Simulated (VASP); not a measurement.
```
CELL_PARAMETERS angstrom
      2.06500    -3.57668     0.00000
      2.06500     3.57668     0.00000
      0.00000     0.00000     5.79000
ATOMIC_POSITIONS crystal
  Mn 0.00000 0.00000 0.50000
  Mn 0.00000 0.00000 0.00000
  Sb 0.33333 0.66667 0.25000
  Sb 0.66667 0.33333 0.75000
```
Starting moments (μB, in the order of the record's atoms Mn Mn Sb Sb): 3.6 3.6 0.0 0.0.

The base run (VASP): PBE GGA, plane waves, VASP's PBE PAW potentials (set 64). Numerical set-up: 400 eV cut-off, 8×8×5 Γ-centred mesh, first-order Methfessel-Paxton smearing of 0.10 eV, potentials Mn_pv Sb.

One setting is varied; ΔE counts from the base run. The base run took about 40 core-seconds. Costs are core time on shared hosts, one run each; read them as rough ratios.

The base run's pressure lies -0.44 GPa from that at 750 eV (Pulay error).

```csv
setting,cost over the base run,electronic steps,bands,ΔE (meV/atom),pressure (GPa)
"ISPIN = 1, the spin start removed",about 1/2,14,22,498.1,-16.31
MAGMOM = 3.6 -3.6 0.0 0.0,within a factor of 2,15,22,54.3,-3.77
NUPDOWN = 5,within a factor of 2,15,26,92.4,-9.09
MAGMOM = 0 0 0 0,within a factor of 2,16,22,498.1,-16.32
NUPDOWN = 7,within a factor of 2,15,26,2.9,-1.90
base run,reference,15,26,0.0,-3.12
NUPDOWN = 2,within a factor of 2,17,26,385.1,-14.31
MAGMOM = 5.6 5.6 0.0 0.0,within a factor of 2,17,28,0.0,-3.10
MAGMOM = 0.72 0.72 0.0 0.0,within a factor of 2,22,23,0.0,-3.10
NUPDOWN = 0,within a factor of 2,22,26,498.1,-16.38
NUPDOWN = 1,within a factor of 2,24,26,454.8,-14.57
```

Left out are runs that failed, have no time on record or changed the cell.

The compound is MnSb in the NiAs type structure. The cell was not relaxed at this level.
